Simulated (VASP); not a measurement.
VASP runs on HgTe (space group P3_221) share one base input (PBEsol GGA, plane waves, VASP's PBE PAW potentials (set 64)) and change the settings named in each case.

File KPOINTS:
```
Automatic
0
G
 5 5 2
```

### INCAR
```
! general
SYSTEM   =  HgTe
PREC     =  Accurate
ENCUT    =  300   ! plane-wave cut-off (eV)
LREAL    =  .FALSE.   ! projection in real space or not
LASPH    =  .TRUE.

! electronic loop
EDIFF    =  1E-6   ! SCF stop (eV)
NELM     =  100   ! most electronic steps
ALGO     =  Normal   ! blocked Davidson
LMAXMIX  =  6   ! l cut-off of mixed one-centre charges

! smearing
ISMEAR   =  -1   ! Fermi-Dirac
SIGMA    =  0.01   ! width (eV)

! functional
GGA      =  PS

! ions
ISIF     =  2   ! forces and stress, cell fixed

! output
LWAVE    =  .FALSE.
LCHARG   =  .FALSE.
```

POSCAR:
```
HgTe
1
    4.5827280000     0.0000000000     0.0000000000
   -2.2913640000     3.9687590000     0.0000000000
    0.0000000000     0.0000000000    10.2289820000
Hg Te
3 3
Direct
  0.6883200000   0.6883200000   0.0000000000
  0.3116800000   0.0000000000   0.6666670000
  0.0000000000   0.3116800000   0.3333330000
  0.5137200000   0.5137200000   0.5000000000
  0.4862800000   0.0000000000   0.1666670000
  0.0000000000   0.4862800000   0.8333330000
```

POTCAR, in this order: Hg Te (PBE.64 set). Program: vasp_std.

| change | E(σ→0) (eV/atom) | pressure (GPa) | largest force (eV/Å) |
|---|---|---|---|
| base run | -2.1297 | 0.60 | 0.395 |
| GGA removed, POTCAR Hg Te (LDA.64 set) | -2.4530 | -0.94 | 0.302 |
| GGA_COMPAT = .FALSE., LNONCOLLINEAR = .TRUE., LSORBIT = .TRUE., MAGMOM = 0.0 0.0 0.0 0.0 0.0 0.0 0.0 0.0 0.0 0.0 0.0 0.0 0.0 0.0 0.0 0.0 0.0 0.0, program vasp_ncl | -2.3238 | [?] | [?] |
| KPOINTS 3×3×2 Γ-centred mesh | -2.1073 | 0.87 | 0.405 |

Problem. Complete the blanks.

Solution. 
- GGA_COMPAT = .FALSE., LNONCOLLINEAR = .TRUE., LSORBIT = .TRUE., MAGMOM = 0.0 0.0 0.0 0.0 0.0 0.0 0.0 0.0 0.0 0.0 0.0 0.0 0.0 0.0 0.0 0.0 0.0 0.0, program vasp_ncl, pressure (GPa): 0.38
- GGA_COMPAT = .FALSE., LNONCOLLINEAR = .TRUE., LSORBIT = .TRUE., MAGMOM = 0.0 0.0 0.0 0.0 0.0 0.0 0.0 0.0 0.0 0.0 0.0 0.0 0.0 0.0 0.0 0.0 0.0 0.0, program vasp_ncl, largest force (eV/Å): 0.366

Energies of different potentials or functionals have different zeros. Unless said otherwise, spin-orbit coupling is left out, though it shifts the bands of the heavy elements here.

Left out are runs that ran out of time, are held back, or changed the cell or the kind of run, fixed moments of cells without a moment, rows past the twelfth, gaps on odd meshes, pressures of charged cells and columns that move by less than the noise.

The structure comes from a computed database's HgTe entry; how it stands against other phases isn't given here. The cell was not relaxed at this level, forces remain on its atoms, its lattice was scaled by up to 2.5 %.
